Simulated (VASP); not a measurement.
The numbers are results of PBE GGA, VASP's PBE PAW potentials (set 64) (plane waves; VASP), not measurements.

Input for VASP

POSCAR:
```
Ta(100) slab
1
    3.3196294259     0.0000000000    -0.0000000000
    0.0000000000     3.3196294259    -0.0000000000
    0.0000000000    -0.0000000000    25.0481129411
Ta
6
Direct
  0.5000000000   0.0000000000   0.3343370000
  0.0000000000   0.5000000000   0.4006020000
  0.5000000000   0.0000000000   0.4668670000
  0.0000000000   0.5000000000   0.5331330000
  0.5000000000   0.0000000000   0.5993980000
  0.0000000000   0.5000000000   0.6656630000
```

INCAR:
```
SYSTEM  =  Ta(100) slab
PREC  =  Normal; ENCUT  =  400; LREAL  =  .FALSE.
LASPH  =  .TRUE.
EDIFF  =  1E-5; NELM  =  100; NELMIN  =  4
ALGO  =  Normal; LMAXMIX  =  6
ISMEAR  =  1; SIGMA  =  0.1
GGA  =  PE
IBRION  =  2; NSW  =  50; ISIF  =  2
EDIFFG  =  -0.03
LWAVE  =  .TRUE.; LCHARG  =  .FALSE.
DIPOL  =  0.5 0.5 0.5
LDIPOL  =  .TRUE.; IDIPOL  =  3
```

### KPOINTS
```
Automatic mesh
0
G
  8 8 1
```

POTCAR, in this order: Ta_pv (PBE.64 set). Program: vasp_std.

What VASP printed:

OSZICAR:
```
...
DAV:   7    -0.777140724861E+02    0.92465E+01   -0.25819E+02  1662   0.440E+01    0.172E+01
DAV:   8    -0.712107042442E+02    0.65034E+01   -0.36054E+01  1535   0.211E+01    0.856E+00
DAV:   9    -0.681815326276E+02    0.30292E+01   -0.75322E+00  1598   0.107E+01    0.497E+00
DAV:  10    -0.674145570880E+02    0.76698E+00   -0.13169E+00  1597   0.691E+00    0.304E+00
DAV:  11    -0.673319819132E+02    0.82575E-01   -0.16917E-01  1565   0.187E+00    0.250E+00
DAV:  12    -0.671996791115E+02    0.13230E+00   -0.18026E-01  1588   0.166E+00    0.153E+00
DAV:  13    -0.671325318480E+02    0.67147E-01   -0.18005E-01  1622   0.197E+00    0.403E-01
DAV:  14    -0.671334849328E+02   -0.95308E-03   -0.25046E-02  1376   0.640E-01    0.293E-01
DAV:  15    -0.671318290890E+02    0.16558E-02   -0.10768E-02  1630   0.340E-01    0.764E-02
DAV:  16    -0.671322222702E+02   -0.39318E-03   -0.14715E-03  1631   0.153E-01    0.665E-02
DAV:  17    -0.671321849408E+02    0.37329E-04   -0.16962E-04  1350   0.606E-02    0.394E-02
DAV:  18    -0.671321473392E+02    0.37602E-04   -0.34897E-04  1258   0.698E-02    0.107E-02
DAV:  19    -0.671321625660E+02   -0.15227E-04   -0.29358E-05  1190   0.203E-02    0.863E-03
DAV:  20    -0.671321705446E+02   -0.79786E-05   -0.15987E-05   895   0.185E-02
   1 F= -.67132171E+02 E0= -.67132625E+02  d E =-.671322E+02
       N       E                     dE             d eps       ncg     rms          rms(c)
DAV:   1    -0.670117593589E+02    0.12040E+00   -0.75254E+01  1170   0.555E+01    0.250E+00
DAV:   2    -0.676912684135E+02   -0.67951E+00   -0.64353E+00  1384   0.168E+01    0.245E+00
DAV:   3    -0.674076947738E+02    0.28357E+00   -0.20635E+00  1473   0.983E+00    0.143E+00
DAV:   4    -0.673801349870E+02    0.27560E-01   -0.16837E-01  1498   0.252E+00    0.388E-01
DAV:   5    -0.673810884538E+02   -0.95347E-03   -0.16286E-02  1604   0.540E-01    0.187E-01
DAV:   6    -0.673811085315E+02   -0.20078E-04   -0.12500E-03  1558   0.200E-01    0.832E-02
DAV:   7    -0.673810708331E+02    0.37698E-04   -0.61697E-04  1550   0.149E-01    0.333E-02
DAV:   8    -0.673810347445E+02    0.36089E-04   -0.20767E-04  1276   0.106E-01    0.155E-02
DAV:   9    -0.673810348533E+02   -0.10888E-06   -0.16403E-05   970   0.245E-02
   2 F= -.67381035E+02 E0= -.67379756E+02  d E =-.248864E+00
       N       E                     dE             d eps       ncg     rms          rms(c)
DAV:   1    -0.672904748428E+02    0.90560E-01   -0.28059E+01  1170   0.338E+01    0.158E+00
DAV:   2    -0.675488300473E+02   -0.25836E+00   -0.24394E+00  1413   0.107E+01    0.157E+00
DAV:   3    -0.674328950032E+02    0.11594E+00   -0.71133E-01  1443   0.601E+00    0.878E-01
DAV:   4    -0.674247489343E+02    0.81461E-02   -0.58416E-02  1420   0.157E+00    0.258E-01
DAV:   5    -0.674250297234E+02   -0.28079E-03   -0.77997E-03  1630   0.357E-01    0.122E-01
DAV:   6    -0.674250015315E+02    0.28192E-04   -0.86011E-04  1566   0.175E-01    0.470E-02
DAV:   7    -0.674249816233E+02    0.19908E-04   -0.30685E-04  1479   0.106E-01    0.202E-02
DAV:   8    -0.674249660704E+02    0.15553E-04   -0.90435E-05  1213   0.682E-02    0.940E-03
DAV:   9    -0.674249687239E+02   -0.26535E-05   -0.79792E-06   827   0.167E-02
   3 F= -.67424969E+02 E0= -.67424218E+02  d E =-.292798E+00
       N       E                     dE             d eps       ncg     rms          rms(c)
DAV:   1    -0.674065802326E+02    0.18386E-01   -0.56400E+00  1170   0.151E+01    0.396E-01
DAV:   2    -0.674380593922E+02   -0.31479E-01   -0.33872E-01  1170   0.389E+00    0.215E-01
DAV:   3    -0.674399149558E+02   -0.18556E-02   -0.20843E-02  1588   0.728E-01    0.205E-01
DAV:   4    -0.674387073860E+02    0.12076E-02   -0.88169E-03  1511   0.562E-01    0.110E-01
DAV:   5    -0.674385577394E+02    0.14965E-03   -0.12690E-03  1466   0.217E-01    0.422E-02
DAV:   6    -0.674385428248E+02    0.14915E-04   -0.25350E-04  1415   0.116E-01    0.189E-02
DAV:   7    -0.674385418565E+02    0.96835E-06   -0.83669E-05  1289   0.469E-02
   4 F= -.67438542E+02 E0= -.67437461E+02  d E =-.135731E-01
       N       E                     dE             d eps       ncg     rms          rms(c)
DAV:   1    -0.674369203281E+02    0.16225E-02   -0.41604E-01  1170   0.409E+00    0.108E-01
DAV:   2    -0.674392500167E+02   -0.23297E-02   -0.24891E-02  1213   0.106E+00    0.598E-02
DAV:   3    -0.674394115288E+02   -0.16151E-03   -0.17954E-03  1580   0.218E-01    0.627E-02
DAV:   4    -0.674392822900E+02    0.12924E-03   -0.73158E-04  1526   0.161E-01    0.290E-02
DAV:   5    -0.674392790522E+02    0.32378E-05   -0.94989E-05  1204   0.596E-02
   5 F= -.67439279E+02 E0= -.67438198E+02  d E =-.143103E-01
       N       E                     dE             d eps       ncg     rms          rms(c)
DAV:   1    -0.674356325571E+02    0.36497E-02   -0.18475E+00  1170   0.867E+00    0.265E-01
DAV:   2    -0.674463971136E+02   -0.10765E-01   -0.11111E-01  1170   0.237E+00    0.201E-01
DAV:   3    -0.674456180132E+02    0.77910E-03   -0.16803E-02  1503   0.842E-01    0.168E-01
DAV:   4    -0.674447671025E+02    0.85091E-03   -0.30914E-03  1511   0.330E-01    0.663E-02
DAV:   5    -0.674447912937E+02   -0.24191E-04   -0.45520E-04  1592   0.139E-01    0.304E-02
DAV:   6    -0.674447862593E+02    0.50344E-05   -0.12657E-04  1268   0.841E-02    0.951E-03
DAV:   7    -0.674447858531E+02    0.40622E-06   -0.12656E-05   771   0.233E-02
   6 F= -.67444786E+02 E0= -.67443771E+02  d E =-.550680E-02
       N       E                     dE             d eps       ncg     rms          rms(c)
DAV:   1    -0.674231471469E+02    0.21639E-01   -0.56187E+00  1170   0.151E+01    0.465E-01
DAV:   2    -0.674565045651E+02   -0.33357E-01   -0.33983E-01  1170   0.416E+00    0.365E-01
DAV:   3    -0.674532787075E+02    0.32259E-02   -0.52198E-02  1496   0.152E+00    0.292E-01
DAV:   4    -0.674507917801E+02    0.24869E-02   -0.89386E-03  1497   0.567E-01    0.116E-01
DAV:   5    -0.674508534251E+02   -0.61645E-04   -0.13599E-03  1614   0.243E-01    0.524E-02
DAV:   6    -0.674508347309E+02    0.18694E-04   -0.36950E-04  1444   0.145E-01    0.168E-02
DAV:   7    -0.674508343254E+02    0.40553E-06   -0.40264E-05  1088   0.388E-02
   7 F= -.67450834E+02 E0= -.67449783E+02  d E =-.115553E-01
       N       E                     dE             d eps       ncg     rms          rms(c)
DAV:   1    -0.673404467566E+02    0.11039E+00   -0.22503E+01  1170   0.303E+01    0.975E-01
DAV:   2    -0.674842783932E+02   -0.14383E+00   -0.13953E+00  1184   0.853E+00    0.847E-01
DAV:   3    -0.674588619657E+02    0.25416E-01   -0.23707E-01  1503   0.337E+00    0.606E-01
DAV:   4    -0.674497772464E+02    0.90847E-02   -0.33773E-02  1473   0.113E+00    0.236E-01
DAV:   5    -0.674499702159E+02   -0.19297E-03   -0.55335E-03  1608   0.485E-01    0.107E-01
DAV:   6    -0.674498847072E+02    0.85509E-04   -0.16002E-03  1467   0.302E-01    0.350E-02
DAV:   7    -0.674498837051E+02    0.10021E-05   -0.14830E-04  1393   0.791E-02    0.141E-02
DAV:   8    -0.674498878160E+02   -0.41109E-05   -0.15749E-05   957   0.216E-02
   8 F= -.67449888E+02 E0= -.67448166E+02  d E =-.106088E-01
       N       E                     dE             d eps       ncg     rms          rms(c)
DAV:   1    -0.674181253373E+02    0.31758E-01   -0.69373E+00  1170   0.169E+01    0.535E-01
DAV:   2    -0.674613238823E+02   -0.43199E-01   -0.42751E-01  1184   0.469E+00    0.438E-01
DAV:   3    -0.674556523880E+02    0.56715E-02   -0.68184E-02  1533   0.185E+00    0.335E-01
DAV:   4    -0.674524612652E+02    0.31911E-02   -0.11782E-02  1504   0.629E-01    0.134E-01
DAV:   5    -0.674525214908E+02   -0.60226E-04   -0.16936E-03  1615   0.278E-01    0.645E-02
DAV:   6    -0.674524993414E+02    0.22149E-04   -0.47227E-04  1467   0.163E-01    0.204E-02
DAV:   7    -0.674524951082E+02    0.42332E-05   -0.49995E-05  1181   0.441E-02
   9 F= -.67452495E+02 E0= -.67451211E+02  d E =-.132161E-01
```

### OUTCAR
```
------------------------ aborting loop because EDIFF is reached ----------------------------------------
  FORCE on cell =-STRESS in cart. coord.  units (eV):
  Direction    XX          YY          ZZ          XY          YZ          ZX
  --------------------------------------------------------------------------------------
  Total       -2.3157817     -2.3157817     -0.0111504      0.0000000      0.0000000      0.0000000
  in kB      -13.4416932    -13.4416932     -0.0647215      0.0000000      0.0000000      0.0000000
  external PRESSURE =      -8.9827026 kB  Pullay stress =       0.0000000 kB
  volume of cell :      276.03
      direct lattice vectors                 reciprocal lattice vectors
     3.319629426  0.000000000  0.000000000     0.301238443  0.000000000  0.000000000
     0.000000000  3.319629426  0.000000000     0.000000000  0.301238443  0.000000000
     0.000000000  0.000000000 25.048112941     0.000000000  0.000000000  0.039923167
 POSITION                                       TOTAL-FORCE (eV/Angst)
 -----------------------------------------------------------------------------------
      1.65981      0.00000      8.54432        -0.000000      0.000000     -0.021150
      0.00000      1.65981      9.99805         0.000000      0.000000      0.024551
      1.65981      0.00000     11.64499        -0.000000      0.000000      0.007735
      0.00000      1.65981     13.40312         0.000000      0.000000     -0.007735
      1.65981      0.00000     15.05006        -0.000000      0.000000     -0.024551
      0.00000      1.65981     16.50380         0.000000      0.000000      0.021150
 -----------------------------------------------------------------------------------
    total drift:                                0.000000      0.000000      0.000000
  FREE ENERGIE OF THE ION-ELECTRON SYSTEM (eV)
  ---------------------------------------------------
  free  energy   TOTEN  =       -67.4524951082 eV

  energy  without entropy=      -67.4486424228  energy(sigma->0) =      -67.45121088

 reached required accuracy - stopping structural energy minimisation
```
(Selected blocks of OUTCAR.)

### CONTCAR
```
Ta(100) slab
   1.00000000000000
     3.3196294259000001    0.0000000000000000    0.0000000000000000
     0.0000000000000000    3.3196294259000001    0.0000000000000000
     0.0000000000000000    0.0000000000000000   25.0481129411000012
  Ta
     6
Direct
     0.5000000000000000    0.0000000000000000    0.3411161948028164
     0.0000000000000000    0.5000000000000000    0.3991539297642686
     0.5000000000000000    0.0000000000000000    0.4649049810783864
     0.0000000000000000    0.5000000000000000    0.5350950189216136
     0.5000000000000000    0.0000000000000000    0.6008460702357313
     0.0000000000000000    0.5000000000000000    0.6588838051971836
```

The cell is a thin slab with vacuum, built from Ta (bcc): (100) face.
